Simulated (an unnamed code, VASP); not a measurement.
# Cross-check of HfTe2 between VASP and the unnamed code

Aim: how closely do two programs agree when they are given the same cell, functional and k mesh? The cell is taken from a series of runs on this material, whose earlier steps may have relaxed, scaled, displaced or heated it; both programs get it as it stands.

Main program and level: unnamed code; plane waves, with VASP 6.6.1 beside it; PBEsol.

## Step 1: Starting point

The cell holds 3 atoms: 1 Hf and 2 Te. Cell: a = 3.880 Å, b = 3.939 Å, c = 30.424 Å, α = 90.0°, β = 90.0°, γ = 119.5°. Vacuum lies along c.

As a file:

```xyz
3
Lattice="3.8803 0.0000 0.0000 -1.9401 3.4276 0.0000 0.0000 0.0000 30.4240" Properties=species:S:1:pos:R:3
Hf    0.0000    0.0000   10.0000
Te    0.0000    2.2723   11.7628
Te    1.9401    1.1553    8.2372
```

## Step 2: VASP: zone-centre phonons, PBEsol

Second derivatives magnify differences that forces hide, and they need a tight electronic threshold.

Lines of VASP's logs that name or quote its potential files are left out.

INCAR reads:

```
SYSTEM = HfTe2
PREC = Accurate
ENCUT = 500
EDIFF = 1E-08
NELM = 120
ISMEAR = 1
SIGMA = 0.2
LREAL = .FALSE.
ALGO = Normal
GGA = PS
NBANDS = 17
LASPH = .TRUE.
LORBIT = 11
LWAVE = .FALSE.
LCHARG = .FALSE.
ISIF = 2
IBRION = 8
GGA_COMPAT = .FALSE.
NELMDL = -8
KPAR = 2
```

POSCAR reads:

```
HfTe2
1.0
    3.8802843735      0.0000000000      0.0000000000
   -1.9401421868      3.4276333382      0.0000000000
    0.0000000000      0.0000000000     30.4240000000
Hf Te
1 2
Direct
    0.0000000000      0.0000000000      0.3286878780
    0.3314655837      0.6629311674      0.3866295276
    0.6685344163      0.3370688326      0.2707462284
```

KPOINTS reads:

```
Automatic mesh
0
Gamma
12 12 1
0 0 0
```

PAW data sets: Hf_pv and Te (PBE family, release 64).

Started as:

```sh
> mpirun -np 2 vasp_std
```

Numbers of over 12 decimals in the logs are rounded to 6 here.

Log:

```text
[banner, memory and clock lines left out]
running    2 mpi-ranks, on    1 nodes
 distrk:  each k-point on    1 cores,    2 groups
 distr:  one band on    1 cores,    1 groups

 POSCAR found type information on POSCAR HfTe
 POSCAR found :  2 types and       3 ions
|                                                                             |
|               ----> ADVICE to this user running VASP <----                  |
|                                                                             |
|     You enforced a specific xc type in the INCAR file but a different       |
|     [... a line on the potential file left out ...]
|     I HOPE YOU KNOW WHAT YOU ARE DOING!                                     |
|                                                                             |

 LDA part: xc-table for (Slater+PW92), standard interpolation
 POSCAR, INCAR and KPOINTS ok, starting setup
 FFT: planning ... GRIDC
 FFT: planning ... GRID_SOFT
 FFT: planning ... GRID
 WAVECAR not read
 entering main loop
       N       E                     dE             d eps       ncg     rms          rms(c)
DAV:   1     0.921334841162E+02    0.92133E+02   -0.84075E+03  1830   0.856E+02
DAV:   2    -0.112334131322E+02   -0.10337E+03   -0.10119E+03  1942   0.148E+02
DAV:   3    -0.205740703477E+02   -0.93407E+01   -0.93009E+01  2140   0.440E+01
DAV:   4    -0.208206559824E+02   -0.24659E+00   -0.24627E+00  2337   0.798E+00
DAV:   5    -0.208234677544E+02   -0.28118E-02   -0.28113E-02  2369   0.904E-01
DAV:   6    -0.208235485565E+02   -0.80802E-04   -0.80800E-04  2388   0.106E-01
DAV:   7    -0.208235499589E+02   -0.14023E-05   -0.14022E-05  2364   0.154E-02
DAV:   8    -0.208235500016E+02   -0.42724E-07   -0.42920E-07  2412   0.203E-03    0.441E+01
DAV:   9    -0.199891659832E+02    0.83438E+00   -0.27203E+00  1624   0.712E+00    0.310E+01
DAV:  10    -0.199226572986E+02    0.66509E-01   -0.15434E+00  1883   0.630E+00    0.917E+00
DAV:  11    -0.198616174817E+02    0.61040E-01   -0.26789E-01  1817   0.251E+00    0.853E-01
DAV:  12    -0.198593141620E+02    0.23033E-02   -0.28659E-02  2108   0.848E-01    0.775E-01
DAV:  13    -0.198588227379E+02    0.49142E-03   -0.50177E-03  1984   0.349E-01    0.288E-01
DAV:  14    -0.198588400080E+02   -0.17270E-04   -0.44835E-04  1931   0.106E-01    0.138E-01
[...]
DAV:  23    -0.198595191683E+02   -0.65323E-05   -0.12719E-07  1798   0.818E-04    0.606E-04
DAV:  24    -0.198595244029E+02   -0.52346E-05   -0.16930E-07  1722   0.819E-04    0.337E-04
DAV:  25    -0.198595269417E+02   -0.25388E-05   -0.49421E-08  1770   0.551E-04    0.287E-04
DAV:  26    -0.198595275138E+02   -0.57215E-06   -0.68114E-09  1687   0.198E-04    0.373E-04
DAV:  27    -0.198595278683E+02   -0.35449E-06   -0.26417E-09  1416   0.160E-04    0.693E-05
DAV:  28    -0.198595278971E+02   -0.28834E-07    0.51328E-10  1672   0.454E-05    0.644E-05
DAV:  29    -0.198595279271E+02   -0.29990E-07    0.52819E-10  1324   0.346E-05    0.359E-05
DAV:  30    -0.198595279328E+02   -0.56189E-08    0.65735E-10  1269   0.142E-05
   1 F= -.19859528E+02 E0= -.19858394E+02  d E =-.340290E-02
 Linear response reoptimize wavefunctions to high precision
DAV:   1    -0.198595279362E+02   -0.34079E-08    0.66267E-10  1357   0.108E-05
DAV:   2    -0.198595279362E+02   -0.36380E-10    0.66408E-10  1007   0.390E-06
 Linear response DOF=           6
 Linear response progress:
  Degree of freedom:   1/  6
       N       E                     dE             d eps       ncg     rms          rms(c)
RMM:   1    -0.215322223013E+00   -0.21532E+00    0.47937E+00  1591   0.132E+01
RMM:   2    -0.224357574146E+00   -0.90354E-02   -0.40026E-02  2253   0.127E+00    0.435E-01
RMM:   3    -0.223968864834E+00    0.38871E-03   -0.22651E-03  3112   0.231E-01    0.129E-01
RMM:   4    -0.223669319300E+00    0.29955E-03   -0.20364E-04  3182   0.693E-02    0.112E-01
RMM:   5    -0.223330919091E+00    0.33840E-03   -0.45499E-05  2947   0.421E-02    0.996E-03
RMM:   6    -0.223297278896E+00    0.33640E-04   -0.52064E-06  3407   0.128E-02    0.244E-03
RMM:   7    -0.223304502778E+00   -0.72239E-05   -0.27725E-07  3123   0.427E-03    0.393E-03
RMM:   8    -0.223303908492E+00    0.59429E-06    0.45473E-07  3399   0.145E-03    0.200E-03
RMM:   9    -0.223303332088E+00    0.57640E-06    0.44471E-07  3378   0.572E-04    0.441E-04
RMM:  10    -0.223303103186E+00    0.22890E-06    0.19009E-07  3509   0.238E-04    0.364E-04
RMM:  11    -0.223303066304E+00    0.36883E-07    0.19626E-07  3558   0.112E-04    0.153E-04
RMM:  12    -0.223302961764E+00    0.10454E-06    0.15629E-07  3469   0.683E-05    0.359E-05
RMM:  13    -0.223302964936E+00   -0.31724E-08    0.67977E-08  3349   0.435E-05    0.192E-05
 first order change of Fermi-energy   0.15114E-02
 force on displaced ion       1 direction 1 :  -3.621   0.000   0.000
 Linear response progress:
  Degree of freedom:   2/  6
       N       E                     dE             d eps       ncg     rms          rms(c)
RMM:   1    -0.215983927337E+00   -0.21598E+00    0.47784E+00  1583   0.132E+01
RMM:   2    -0.224941162866E+00   -0.89572E-02   -0.40001E-02  2241   0.126E+00    0.432E-01
RMM:   3    -0.224563874610E+00    0.37729E-03   -0.22708E-03  3119   0.232E-01    0.135E-01
RMM:   4    -0.224270974508E+00    0.29290E-03   -0.19702E-04  3172   0.693E-02    0.113E-01
[...]
RMM:   4    -0.267241415218E+00    0.32776E-03   -0.30707E-04  3309   0.850E-02    0.150E-01
RMM:   5    -0.266844392107E+00    0.39702E-03   -0.10501E-04  2995   0.553E-02    0.243E-02
RMM:   6    -0.266801506725E+00    0.42885E-04   -0.21998E-05  3353   0.209E-02    0.959E-03
RMM:   7    -0.266812588996E+00   -0.11082E-04   -0.58585E-06  3325   0.807E-03    0.639E-03
RMM:   8    -0.266830266342E+00   -0.17677E-04    0.39301E-06  3276   0.626E-03    0.195E-03
RMM:   9    -0.266828756567E+00    0.15098E-05    0.33951E-06  3184   0.290E-03    0.112E-03
RMM:  10    -0.266827603314E+00    0.11533E-05    0.41242E-06  3109   0.204E-03    0.751E-04
RMM:  11    -0.266827863533E+00   -0.26022E-06    0.29845E-06  3406   0.107E-03    0.478E-04
RMM:  12    -0.266827506830E+00    0.35670E-06    0.39029E-06  3073   0.668E-04    0.256E-04
RMM:  13    -0.266826910190E+00    0.59664E-06    0.26340E-06  3038   0.522E-04    0.148E-04
RMM:  14    -0.266826893281E+00    0.16909E-07    0.13477E-06  3064   0.328E-04    0.138E-04
RMM:  15    -0.266826877092E+00    0.16189E-07    0.10766E-06  3095   0.196E-04    0.724E-05
RMM:  16    -0.266826883925E+00   -0.68330E-08    0.64496E-07  3159   0.142E-04    0.258E-05
RMM:  17    -0.266826876196E+00    0.77283E-08    0.41510E-07  3172   0.107E-04    0.607E-05
RMM:  18    -0.266826849932E+00    0.26264E-07    0.30875E-07  3201   0.655E-05    0.398E-05
RMM:  19    -0.266826834572E+00    0.15360E-07    0.19136E-07  3262   0.409E-05    0.156E-05
RMM:  20    -0.266826822799E+00    0.11774E-07    0.13885E-07  3249   0.299E-05    0.173E-05
RMM:  21    -0.266826813698E+00    0.91003E-08    0.81904E-08  3140   0.220E-05    0.475E-06
 first order change of Fermi-energy  -0.40796E-03
 force on displaced ion       1 direction 3 :  -0.000   0.293 -12.394
 Linear response progress:
  Degree of freedom:   4/  6
       N       E                     dE             d eps       ncg     rms          rms(c)
RMM:   1    -0.428086528351E-01   -0.42809E-01    0.46606E-02  6154   0.102E+00
RMM:   2    -0.435235026834E-01   -0.71485E-03   -0.22911E-03  4775   0.248E-01    0.277E-01
RMM:   3    -0.436257296187E-01   -0.10223E-03   -0.28088E-04  4465   0.904E-02    0.173E-01
RMM:   4    -0.438166213477E-01   -0.19089E-03   -0.88207E-05  4422   0.516E-02    0.123E-02
RMM:   5    -0.438043386225E-01    0.12283E-04   -0.55508E-06  4651   0.134E-02    0.685E-03
RMM:   6    -0.437909463464E-01    0.13392E-04   -0.90192E-07  4610   0.537E-03    0.285E-03
RMM:   7    -0.437902267897E-01    0.71956E-06   -0.81953E-08  4969   0.155E-03    0.205E-03
RMM:   8    -0.437888463419E-01    0.13804E-05    0.85800E-09  4713   0.554E-04    0.601E-04
RMM:   9    -0.437891934954E-01   -0.34715E-06   -0.18966E-08  4906   0.201E-04    0.322E-04
RMM:  10    -0.437892242815E-01   -0.30786E-07   -0.87930E-09  4892   0.789E-05    0.747E-05
RMM:  11    -0.437892056615E-01    0.18620E-07    0.14979E-08  4984   0.285E-05    0.271E-05
RMM:  12    -0.437891785075E-01    0.27154E-07    0.41819E-09  4678   0.149E-05    0.313E-06
RMM:  13    -0.437891765010E-01    0.20066E-08    0.58240E-10  5005   0.888E-06    0.123E-06
 first order change of Fermi-energy  -0.77592E-03
 force on displaced ion       2 direction 1 :  -3.307   0.003  -0.000
 Linear response progress:
  Degree of freedom:   5/  6
       N       E                     dE             d eps       ncg     rms          rms(c)
RMM:   1    -0.432511571846E-01   -0.43251E-01    0.48128E-02  3569   0.103E+00
RMM:   2    -0.439700161993E-01   -0.71886E-03   -0.23679E-03  2752   0.250E-01    0.282E-01
RMM:   3    -0.440678908171E-01   -0.97875E-04   -0.28508E-04  2559   0.919E-02    0.177E-01
RMM:   4    -0.442648584851E-01   -0.19697E-03   -0.92213E-05  2553   0.531E-02    0.127E-02
RMM:   5    -0.442522121856E-01    0.12646E-04   -0.56689E-06  2725   0.136E-02    0.705E-03
RMM:   6    -0.442387322934E-01    0.13480E-04   -0.95723E-07  2680   0.545E-03    0.289E-03
RMM:   7    -0.442375281961E-01    0.12041E-05   -0.86219E-08  2870   0.152E-03    0.213E-03
RMM:   8    -0.442363995950E-01    0.11286E-05    0.53680E-08  2836   0.562E-04    0.599E-04
RMM:   9    -0.442365347531E-01   -0.13516E-06   -0.27087E-08  2858   0.183E-04    0.192E-04
RMM:  10    -0.442367024704E-01   -0.16772E-06    0.25960E-08  2805   0.878E-05    0.374E-05
RMM:  11    -0.442366691438E-01    0.33327E-07    0.37308E-08  2885   0.278E-05    0.229E-05
RMM:  12    -0.442366455099E-01    0.23634E-07    0.18106E-08  2722   0.135E-05    0.392E-06
RMM:  13    -0.442366419250E-01    0.35849E-08    0.42538E-09  2633   0.953E-06    0.584E-06
 first order change of Fermi-energy   0.28935E-01
 force on displaced ion       2 direction 2 :   0.000  -3.355   0.137
 Linear response progress:
  Degree of freedom:   6/  6
       N       E                     dE             d eps       ncg     rms          rms(c)
RMM:   1    -0.778300302959E-01   -0.77830E-01    0.66354E-02  3586   0.107E+00
RMM:   2    -0.778259192197E-01    0.41111E-05   -0.24187E-03  2797   0.253E-01    0.432E-01
RMM:   3    -0.777358709716E-01    0.90048E-04   -0.40469E-04  2553   0.100E-01    0.245E-01
RMM:   4    -0.777694623985E-01   -0.33591E-04   -0.81753E-05  2597   0.454E-02    0.575E-02
RMM:   5    -0.777708251348E-01   -0.13627E-05   -0.14924E-05  2551   0.199E-02    0.131E-02
RMM:   6    -0.777575373789E-01    0.13288E-04   -0.15265E-06  2633   0.696E-03    0.750E-03
RMM:   7    -0.777508946504E-01    0.66427E-05   -0.32830E-07  2749   0.318E-03    0.302E-03
RMM:   8    -0.777564522138E-01   -0.55576E-05   -0.18274E-07  2665   0.164E-03    0.261E-03
RMM:   9    -0.777573563717E-01   -0.90416E-06   -0.30993E-08  2751   0.591E-04    0.708E-04
RMM:  10    -0.777567680135E-01    0.58836E-06   -0.27651E-10  2689   0.353E-04    0.575E-04
RMM:  11    -0.777576977789E-01   -0.92977E-06   -0.13241E-08  2754   0.285E-04    0.233E-04
RMM:  12    -0.777578533304E-01   -0.15555E-06   -0.11326E-08  2726   0.817E-05    0.146E-04
RMM:  13    -0.777585660685E-01   -0.71274E-06   -0.15830E-08  2841   0.245E-04    0.257E-04
RMM:  14    -0.777586103953E-01   -0.44327E-07    0.12545E-09  2830   0.603E-05    0.158E-04
RMM:  15    -0.777586588894E-01   -0.48494E-07    0.89269E-09  2866   0.741E-05    0.224E-05
RMM:  16    -0.777586789893E-01   -0.20100E-07    0.23774E-08  2861   0.226E-05    0.418E-05
RMM:  17    -0.777586744238E-01    0.45655E-08    0.11177E-08  2748   0.332E-05    0.150E-05
 first order change of Fermi-energy   0.12935E+00
 force on displaced ion       2 direction 3 :  -0.000   0.147  -7.695
 Linear response finished
```

Hardware: 2 MPI ranks of AMD EPYC 9R45 (Zen 5), shared host.

OUTCAR, selected parts (step 2):

```text
ion  position               nearest neighbor table
   1  0.000  0.000  0.329-   3 2.86   2 2.86   3 2.86   2 2.86   3 2.88   2 2.88
   2  0.331  0.663  0.387-   1 2.86   1 2.86   1 2.88
   3  0.669  0.337  0.271-   1 2.86   1 2.86   1 2.88

  LATTYP: Found a base centered orthorhombic cell.
 ALAT       =     3.8802843735
 B/A-ratio  =     1.7666918237
 C/A-ratio  =     7.8406624545

 Subroutine GETGRP returns: Found  4 space group operations
 (whereof  2 operations were pure point group operations)

The static configuration has the point symmetry C_1h.
 The point group associated with its full space group is C_2h.

 Found     43 irreducible k-points:

   k-points           NKPTS =     43   k-points in BZ     NKDIM =     43   number of bands    NBANDS=     17

   dimension x,y,z NGX =    28 NGY =   30 NGZ =  224
   dimension x,y,z NGXF=    56 NGYF=   60 NGZF=  448

   ENCUT  =  500.0 eV  36.75 Ry    6.06 a.u.   7.07  7.18 55.47*2*pi/ulx,y,z

   NELECT =      22.0000    total number of electrons

 k-points in reciprocal lattice and weights: Automatic mesh
   0.00000000  0.00000000  0.00000000       0.007
   0.08333333  0.00000000  0.00000000       0.028
   0.16666667  0.00000000  0.00000000       0.028
   0.25000000  0.00000000  0.00000000       0.028
   0.33333333 -0.00000000  0.00000000       0.028
   0.41666667  0.00000000  0.00000000       0.028
   0.50000000  0.00000000  0.00000000       0.014
   0.00000000  0.08333333  0.00000000       0.014
   0.08333333  0.08333333  0.00000000       0.028
[...]
0.16666667  0.41666667  0.00000000       0.014
   0.00000000  0.50000000  0.00000000       0.007

 average (electrostatic) potential at core
       1 -45.4952       2 -96.2687       3 -96.2687

  Total       -0.1613710     -0.7726810     -0.0519848      0.0000000     -0.0011582      0.0000000
  in kB       -0.6389424     -3.0594024     -0.2058319      0.0000000     -0.0045857      0.0000000
  external PRESSURE =      -1.3013922 kB  Pullay stress =       0.0000000 kB

  energy-cutoff  :      500.00
  volume of cell :      404.65
      direct lattice vectors                 reciprocal lattice vectors
     3.880284373  0.000000000  0.000000000     0.257713070  0.145873246  0.000000000
    -1.940142187  3.427633338  0.000000000     0.000000000  0.291746491  0.000000000
     0.000000000  0.000000000 30.424000000     0.000000000  0.000000000  0.032868788

 POSITION                                       TOTAL-FORCE (eV/Angst)
 -----------------------------------------------------------------------------------
      0.00000      0.00000     10.00000         0.000000      0.000000      0.000000
     -0.00000      2.27228     11.76282         0.000000     -0.000019     -0.012758
      1.94014      1.15535      8.23718        -0.000000      0.000019      0.012758
 -----------------------------------------------------------------------------------
    total drift:                                0.000000     -0.000001      0.000010

 Eigenvectors and eigenvalues of the dynamical matrix
 ----------------------------------------------------

   1 f  =    5.372378 THz    33.755647 2PiTHz  179.203244 cm-1    22.218361 meV
             X         Y         Z           dx          dy          dz
      0.000000  0.000000 10.000000    -0.000000    0.026111   -0.766678
     -0.000000  2.272285 11.762817     0.000000   -0.015133    0.453357
      1.940142  1.155348  8.237183     0.000000   -0.015133    0.453357

   2 f  =    4.197397 THz    26.373023 2PiTHz  140.010091 cm-1    17.359031 meV
             X         Y         Z           dx          dy          dz
      0.000000  0.000000 10.000000     0.000000   -0.000000    0.000000
     -0.000000  2.272285 11.762817     0.000000   -0.022837    0.706738
      1.940142  1.155348  8.237183    -0.000000    0.022837   -0.706738

   3 f  =    3.036131 THz    19.076574 2PiTHz  101.274431 cm-1    12.556424 meV
             X         Y         Z           dx          dy          dz
      0.000000  0.000000 10.000000     0.000000    0.000000    0.000000
     -0.000000  2.272285 11.762817    -0.707107    0.000000    0.000000
      1.940142  1.155348  8.237183     0.707107   -0.000000   -0.000000

   4 f  =    3.026772 THz    19.017770 2PiTHz  100.962250 cm-1    12.517718 meV
             X         Y         Z           dx          dy          dz
      0.000000  0.000000 10.000000     0.000000   -0.000000   -0.000000
     -0.000000  2.272285 11.762817    -0.000000   -0.706738   -0.022837
      1.940142  1.155348  8.237183     0.000000    0.706738    0.022837

   5 f  =    2.985112 THz    18.756015 2PiTHz   99.572634 cm-1    12.345428 meV
             X         Y         Z           dx          dy          dz
      0.000000  0.000000 10.000000     0.000000   -0.766121   -0.025909
     -0.000000  2.272285 11.762817    -0.000000    0.453827    0.015304
      1.940142  1.155348  8.237183    -0.000000    0.453827    0.015304

   6 f  =    2.899625 THz    18.218883 2PiTHz   96.721091 cm-1    11.991882 meV
             X         Y         Z           dx          dy          dz
      0.000000  0.000000 10.000000    -0.767882   -0.000000   -0.000000
     -0.000000  2.272285 11.762817     0.452967    0.000000    0.000000
      1.940142  1.155348  8.237183     0.452967    0.000000    0.000000

   7 f/i=    0.000085 THz     0.000534 2PiTHz    0.002833 cm-1     0.000351 meV
             X         Y         Z           dx          dy          dz
      0.000000  0.000000 10.000000     0.000000   -0.027404   -0.640936
     -0.000000  2.272285 11.762817     0.000000   -0.023152   -0.541931
      1.940142  1.155348  8.237183     0.000000   -0.023152   -0.541931

   8 f/i=    0.003084 THz     0.019380 2PiTHz    0.102885 cm-1     0.012756 meV
             X         Y         Z           dx          dy          dz
      0.000000  0.000000 10.000000     0.000000    0.641580   -0.027113
     -0.000000  2.272285 11.762817     0.000000    0.541550   -0.023324
      1.940142  1.155348  8.237183     0.000000    0.541550   -0.023324

   9 f/i=    0.003547 THz     0.022287 2PiTHz    0.118320 cm-1     0.014670 meV
             X         Y         Z           dx          dy          dz
      0.000000  0.000000 10.000000     0.640592   -0.000000    0.000000
     -0.000000  2.272285 11.762817     0.542974   -0.000000    0.000000
      1.940142  1.155348  8.237183     0.542974   -0.000000    0.000000

 ELASTIC MODULI CONTR FROM IONIC RELAXATION (kBar)
 Direction    XX          YY          ZZ          XY          YZ          ZX
 --------------------------------------------------------------------------------
 XX         -79.5326    -50.5146   -119.9296      0.0000     46.1785     -0.0000
 YY         -50.5146    -82.0427   -123.7934      0.0000    -40.3198      0.0000
 ZZ        -119.9296   -123.7934   -226.2378      0.0000      3.2433     -0.0000
 XY           0.0000      0.0000      0.0000    -19.4812      0.0000     45.4108
 YZ          46.1785    -40.3198      3.2433      0.0000   -123.9144      0.0000
 ZX          -0.0000      0.0000     -0.0000     45.4108      0.0000   -105.8528
 --------------------------------------------------------------------------------
```

Energies printed during the response cycles are not total energies of the cell. Harder data sets than Hf_pv exist (the GW ones), and pressures, volumes and forces can shift noticeably with them.

[end of part 1 of 2]

[Lines on the potential files, build, host, timing and source positions are cut from VASP's logs without a mark.]

[Logs are printed without paths, hosts, clocks, repeated set-up lines and the standing remarks that a program may print on its own settings, such as how far it seeks lower states.]

[Hosts, paths, dates, database ids (printed as entryN), source tags and the programs' standing remarks are cut or masked in the printed files.]

[VASP runs that did not converge can be left out without a line of their own.]
